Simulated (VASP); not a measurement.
VASP runs on Os (hcp) share one base input (PBE GGA, plane waves, VASP's PBE PAW potentials (set 64)) and change the settings named in each case.

INCAR:
```
ALGO=Normal
EDIFF=1E-6
ENCUT=400
GGA=PE
ISIF=2
ISMEAR=1
LASPH=T
LCHARG=F
LMAXMIX=6
LREAL=F
LWAVE=F
NELM=100
PREC=Accurate
SIGMA=0.1
SYSTEM=Os
```

POSCAR:
```
Os
1
    1.3986720000    -2.4141040000     0.0000000000
    1.3986720000     2.4141040000     0.0000000000
    0.0000000000     0.0000000000     4.4081610000
Os
2
Direct
  0.3333330000   0.6666670000   0.2500000000
  0.6954270000   0.3620930000   0.7500000000
```

KPOINTS:
```
Regular mesh
0
gamma
 13 13 8
0 0 0
```

POTCAR, in this order: Os (PBE.64 set). Program: vasp_std.

| change | E(σ→0) (eV/atom) | pressure (GPa) | largest force (eV/Å) | −TS (eV) | irreducible k-points |
|---|---|---|---|---|---|
| base run | -11.2070 | -15.14 | 0.611 | 0.0008 | 425 |
| KGAMMA = .TRUE., KSPACING = 0.8, KPOINTS file removed | -11.3150 | -17.34 | 0.633 | -0.0019 | 20 |
| KGAMMA = .TRUE., KSPACING = 0.6, KPOINTS file removed | -11.1566 | -14.48 | 0.305 | -0.0017 | 26 |
| KGAMMA = .TRUE., KSPACING = 0.25, KPOINTS file removed | ? | ? | ? | ? | 244 |
| KGAMMA = .TRUE., KSPACING = 0.4, KPOINTS file removed | -11.1732 | -14.60 | 0.517 | -0.0016 | 75 |
| KGAMMA = .FALSE., KSPACING = 0.2, KPOINTS file removed | ? | ? | ? | ? | 340 |

Q: Complete the blanks.

A: 
- KGAMMA = .TRUE., KSPACING = 0.25, KPOINTS file removed, E(σ→0) (eV/atom): -11.1992
- KGAMMA = .TRUE., KSPACING = 0.25, KPOINTS file removed, pressure (GPa): -15.01
- KGAMMA = .TRUE., KSPACING = 0.25, KPOINTS file removed, largest force (eV/Å): 0.553
- KGAMMA = .TRUE., KSPACING = 0.25, KPOINTS file removed, −TS (eV): -0.0002
- KGAMMA = .FALSE., KSPACING = 0.2, KPOINTS file removed, E(σ→0) (eV/atom): -11.2045
- KGAMMA = .FALSE., KSPACING = 0.2, KPOINTS file removed, pressure (GPa): -15.13
- KGAMMA = .FALSE., KSPACING = 0.2, KPOINTS file removed, largest force (eV/Å): 0.729
- KGAMMA = .FALSE., KSPACING = 0.2, KPOINTS file removed, −TS (eV): 0.0009

Unless said otherwise, spin-orbit coupling is left out, though it shifts the bands of the heavy elements here.

Left out are runs that ran out of time, are held back, or changed the cell or the kind of run, fixed moments of cells without a moment, rows past the twelfth, gaps on odd meshes, pressures of charged cells and columns that move by less than the noise.

The compound is Os in the hcp structure. The cell was not relaxed at this level, it is distorted from the ideal structure.
